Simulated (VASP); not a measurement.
Given:

```
CELL_PARAMETERS angstrom
      1.82839    -3.07186     0.00000
      1.82839     3.07186     0.00000
      0.00000     0.00000     5.47450
ATOMIC_POSITIONS crystal
  Y  0.33333 0.66667 0.25000
  Y  0.66667 0.33333 0.75000
```

These are PBE GGA, VASP's PBE PAW potentials (set 64) (plane waves; VASP 6.6.1) values and carry that method's errors. Numerical set-up: 480 eV cut-off, 10×10×6 Γ-centred mesh, first-order Methfessel-Paxton smearing of 0.10 eV, potentials Y_sv.

Q: What does the run give for the energy per atom (σ→0), pressure, largest force, band gap (on the k-mesh) with the smallest direct gap where there is one?

A: 
```json
{
  "band gap (on the k-mesh)": "none (metal, semimetal or under 0.01 eV)",
  "energy per atom (σ→0)": "-619.0 kJ/mol of atoms",
  "pressure": "2.85 GPa",
  "largest_force": "0.063 eV/Å"
}
```

The absolute energy has meaning only against runs of the same code, potentials and settings.

The compound is Y in the hcp structure. This cell was strained or had an atom moved on purpose.
